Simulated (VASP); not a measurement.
Here is the system:

```
CELL_PARAMETERS angstrom
      7.24888     0.00000     0.00000
      0.00000     7.24888     0.00000
      0.00000     0.00000     7.24888
ATOMIC_POSITIONS crystal
  B  0.50099 0.99987 0.99931
  B  0.75184 0.24891 0.99717
  B  0.75178 0.99785 0.24824
  B  0.00114 0.99950 0.99882
  B  0.25240 0.25018 0.00070
  B  0.50045 0.50019 0.00084
  B  0.75047 0.74821 0.00065
  B  0.25252 0.00129 0.24961
  B  0.51275 0.24820 0.24738
  B  0.75263 0.48783 0.24735
  B  0.50050 0.00150 0.49955
  B  0.75251 0.24818 0.48742
  B  0.75047 0.00127 0.74752
  B  0.00085 0.49972 0.99926
  B  0.25017 0.75052 0.00154
  B  0.00281 0.24885 0.24825
  B  0.25318 0.49978 0.25322
  B  0.50090 0.74741 0.25317
  B  0.00081 0.99986 0.49904
  B  0.25314 0.25373 0.49924
  B  0.74690 0.74744 0.49922
  B  0.25014 0.00202 0.74988
  B  0.50077 0.25370 0.74698
  B  0.74692 0.49980 0.74698
  B  0.99942 0.74816 0.24962
  B  0.99912 0.50018 0.49957
  B  0.24772 0.75290 0.50223
  B  0.99938 0.25022 0.74756
  B  0.24758 0.50284 0.75246
  B  0.49784 0.75303 0.75240
  B  0.99860 0.75056 0.74989
  N  0.62816 0.12265 0.12201
  N  0.87810 0.37254 0.12198
  N  0.87790 0.12269 0.37194
  N  0.12765 0.12463 0.12404
  N  0.38137 0.37593 0.12897
  N  0.62478 0.61925 0.12892
  N  0.87602 0.87301 0.12402
  N  0.38151 0.12965 0.37523
  N  0.87097 0.61921 0.37526
  N  0.62472 0.12965 0.61866
  N  0.87100 0.37597 0.61866
  N  0.87597 0.12466 0.87235
  N  0.12626 0.62447 0.12658
  N  0.37630 0.87442 0.12657
  N  0.12644 0.37529 0.37468
  N  0.37264 0.62797 0.38412
  N  0.62542 0.87419 0.37467
  N  0.12621 0.12706 0.62382
  N  0.37241 0.38457 0.62764
  N  0.61602 0.62812 0.62765
  N  0.87356 0.87449 0.62376
  N  0.37617 0.12702 0.87389
  N  0.62534 0.37528 0.87365
  N  0.87356 0.62449 0.87390
  N  0.12471 0.87601 0.37525
  N  0.12247 0.62677 0.62617
  N  0.37397 0.87818 0.62612
  N  0.12462 0.37590 0.87546
  N  0.37392 0.62676 0.87760
  N  0.62477 0.87604 0.87542
  N  0.12500 0.87570 0.87509
  C  0.48917 0.51134 0.51115
```

Computed with HSE06 screened hybrid, VASP's PBE PAW potentials (set 64) (plane waves; VASP). Run with PREC = Normal, LREAL = Auto, ISYM = 0, EDIFF = 1E-5, 400 eV cut-off, 1×1×1 Γ-centred mesh, Gaussian smearing of 0.050 eV, potentials B N C.

The supercell is sampled at Γ alone, which is coarse: total energies, pressure and levels can be off, energies of defects by several tenths of an eV.

Predict the energy per atom (σ→0).

| Quantity | Value |
|---|---|
| energy per atom (σ→0) | -10.028 eV/atom |

The cell is a supercell with a defect, built from BN (zinc blende): C_B-vac_N. The cell's shape comes from a PBE relaxation. The run is not spin-polarised, so no state with unpaired spins was tried.
